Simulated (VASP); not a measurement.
Method: PBE GGA, VASP's PBE PAW potentials (set 64) (plane waves; VASP 6.6.1).

A VASP calculation is set up with these files.

INCAR:
```
SYSTEM = BP
PREC = Normal
ENCUT = 500
EDIFF = 1E-8
NELM = 1
ALGO = Exact
LREAL = .FALSE.
LASPH = .TRUE.
ISMEAR = 0
SIGMA = 0.01
GGA = PE
LWAVE = .TRUE.
LCHARG = .FALSE.
NBANDS = 160
LOPTICS = .TRUE.
```

### POSCAR
```
BP
4.540
  0.0000000000   0.5000000000   0.5000000000
  0.5000000000   0.0000000000   0.5000000000
  0.5000000000   0.5000000000   0.0000000000
B P
1 1
direct
  0.0000000000   0.0000000000   0.0000000000
  0.2500000000   0.2500000000   0.2500000000
```

KPOINTS:
```
kpoints
0
Gamma
  4 4 4
0 0 0
```

POTCAR, in this order: B_GW P_GW (PBE.64 set). Program: vasp_std. Read from the step before: WAVECAR.

The resulting files:

### OUTCAR
```
 ion  position               nearest neighbor table
   1  0.000  0.000  0.000-   2 1.97   2 1.97   2 1.97   2 1.97
   2  0.250  0.250  0.250-   1 1.97   1 1.97   1 1.97   1 1.97
  LATTYP: Found a face centered cubic cell.
 ALAT       =     4.5400000000
 Subroutine PRICEL returns:
 Original cell was already a primitive cell.
 Subroutine GETGRP returns: Found 24 space group operations
The static configuration has the point symmetry T_d .
The dynamic configuration has the point symmetry T_d .
 Subroutine INISYM returns: Found 24 space group operations
 Subroutine IBZKPT returns following result:
 Found      8 irreducible k-points:

 Following reciprocal coordinates:
            Coordinates               Weight
  0.000000  0.000000  0.000000      1.000000
  0.250000  0.000000  0.000000      8.000000
  0.500000  0.000000  0.000000      4.000000
  0.250000  0.250000  0.000000      6.000000
  0.500000  0.250000  0.000000     24.000000
 -0.250000  0.250000  0.000000     12.000000
  0.500000  0.500000  0.000000      3.000000
 -0.250000  0.500000  0.250000      6.000000
   k-points           NKPTS =      8   k-points in BZ     NKDIM =      8   number of bands    NBANDS=    160
   number of dos      NEDOS =    301   number of ions     NIONS =      2
   total plane-waves  NPLWV =   5832
   dimension x,y,z NGX =    18 NGY =   18 NGZ =   18
   dimension x,y,z NGXF=    36 NGYF=   36 NGZF=   36
   ions per type =               1   1
   PREC   = normal    normal or accurate (medium, high low for compatibility)
   ISTART =      1    job   : 0-new  1-cont  2-samecut
   ICHARG =      0    charge: 1-file 2-atom 10-const
   ISPIN  =      1    spin polarized calculation?
   LNONCOLLINEAR =      F non collinear calculations
   LSORBIT =      F    spin-orbit coupling
   INIWAV =      1    electr: 0-lowe 1-rand  2-diag
   ENCUT  =  500.0 eV  36.75 Ry    6.06 a.u.   5.85  5.85  5.85*2*pi/ulx,y,z
   NELM   =      1;   NELMIN=  2; NELMDL=  0     # of ELM steps
   EDIFF  = 0.1E-07   stopping-criterion for ELM
   LREAL  =      F    real-space projection
   NLSPLINE    = F    spline interpolate recip. space projectors
   LMAXMIX     =    2 max onsite mixed and CHGCAR
   VOSKOWN=      0    Vosko Wilk Nusair interpolation
   EDIFFG = 0.1E-06   stopping-criterion for IOM
   NSW    =      0    number of steps for IOM
   NBLOCK =      1;   KBLOCK =      1    inner block; outer block
   IBRION =     -1    ionic relax: 0-MD 1-quasi-New 2-CG
   NFREE  =      0    steps in history (QN), initial steepest desc. (CG)
   ISIF   =      2    stress and relaxation
   ISYM   =      2    0-nonsym 1-usesym 2-fastsym
   TEIN   =    0.0    initial temperature
   TEBEG  =    0.0;   TEEND  =   0.0 temperature during run
   SMASS  =  -3.00    Nose mass-parameter (am)
   PSTRESS=    0.0 pullay stress
   NELECT =       8.0000    total number of electrons
   EFERMI =   0.00;   METHOD = LEGACY
   ISMEAR =     0;   SIGMA  =   0.01  broadening in eV -4-tet -1-fermi 0-gaus
   IALGO  =     90    algorithm
   LDIAG  =      T    sub-space diagonalisation (order eigenvalues)
   IMIX   =      4    mixing-type and parameters
     AMIX     =   0.40;   BMIX     =  1.00
     AMIX_MAG =   1.60;   BMIX_MAG =  1.00
     AMIN     =   0.10
   GGA     = PE    functional components
   VOSKOWN =     0    Vosko Wilk Nusair interpolation
   LHFCALC =     F    Hartree Fock is set to
   LHFONE  =     F    Hartree Fock one center treatment
   AEXX    =    0.0000 exact exchange contribution
   IVDW    =     0    specifies the selected vdW correction
   LEPSILON=     F    determine dielectric tensor
   LRPA    =     F    only Hartree local field effects (RPA)
  energy-cutoff  :      500.00
  volume of cell :       23.39
      direct lattice vectors                 reciprocal lattice vectors
...
```

OSZICAR:
```
       N       E                     dE             d eps       ncg     rms          rms(c)
DIA:   1    -0.127467105482E+02   -0.12747E+02    0.00000E+00     0   0.000E+00
   1 F= -.12746711E+02 E0= -.12746711E+02  d E =0.000000E+00
 imaginary and real dielectric function
```

**OUTCAR**
```


 plasma frequency squared (from intraband transitions) (eV^2)
  --------------------------------------------------------------------------------------
       0.000       0.000       0.000
       0.000       0.000       0.000
       0.000       0.000       0.000

 plasma frequency squared (from interband transitions, int dw w eps(2)(w)) (eV^2)
  --------------------------------------------------------------------------------------
     547.573       0.000       0.000       0.000       0.000       0.000
       0.000      -0.000     547.573       0.000      -0.000       0.000
       0.000      -0.000      -0.000      -0.000     547.573       0.000
```
(Selected blocks of OUTCAR.)

File OUTCAR:
```
 val. band max:        7.1564382253   @ k =   0.0000   0.0000   0.0000

 cond. band min:       8.4756761263   @ k =   0.5000   0.5000   0.0000



 k-point     1 :       0.0000    0.0000    0.0000
  band No.  band energies     occupation
      1      -8.3057      2.00000
      2       7.1564      2.00000
      3       7.1564      2.00000
      4       7.1564      2.00000
      5      10.5425      0.00000
      6      10.5425      0.00000
      7      10.5425      0.00000
      8      14.5129      0.00000
      9      18.6620      0.00000
     10      19.1510      0.00000
     11      19.1510      0.00000
     12      22.8103      0.00000
     13      22.8103      0.00000
     14      22.8103      0.00000
     15      28.6701      0.00000
     16      37.5040      0.00000
     17      37.5040      0.00000
     18      37.5040      0.00000
     19      43.7511      0.00000
     20      43.7511      0.00000
     21      43.7511      0.00000
     22      44.6531      0.00000
     23      44.6531      0.00000
     24      49.8938      0.00000
     25      49.8938      0.00000
     26      49.8938      0.00000
     27      61.3722      0.00000
     28      61.3722      0.00000
     29      61.3722      0.00000
     30      61.6959      0.00000
     31      62.4282      0.00000
     32      62.4282      0.00000
     33      63.3780      0.00000
     34      63.3780      0.00000
     35      63.3780      0.00000
     36      70.1871      0.00000
     37      70.1871      0.00000
     38      70.1871      0.00000
     39      71.3693      0.00000
     40      71.6890      0.00000
     41      71.6890      0.00000
     42      72.6857      0.00000
     43      72.6857      0.00000
     44      72.6857      0.00000
     45      72.8365      0.00000
     46      72.8365      0.00000
     47      72.8365      0.00000
     48      73.9258      0.00000
     49      73.9258      0.00000
     50      73.9258      0.00000
     51      79.3531      0.00000
     52      79.3531      0.00000
...
```

This step reads the orbitals of the step before and diagonalises the Hamiltonian once, to get many empty bands. It doesn't iterate to self-consistency itself, so its total energy is only as good as the density it starts from.

The compound is BP in the zinc blende structure. The cell was not relaxed at this level. The k-mesh is coarse (spacing up to 0.60 per Å, 2π included), so the numbers may not be converged in it.
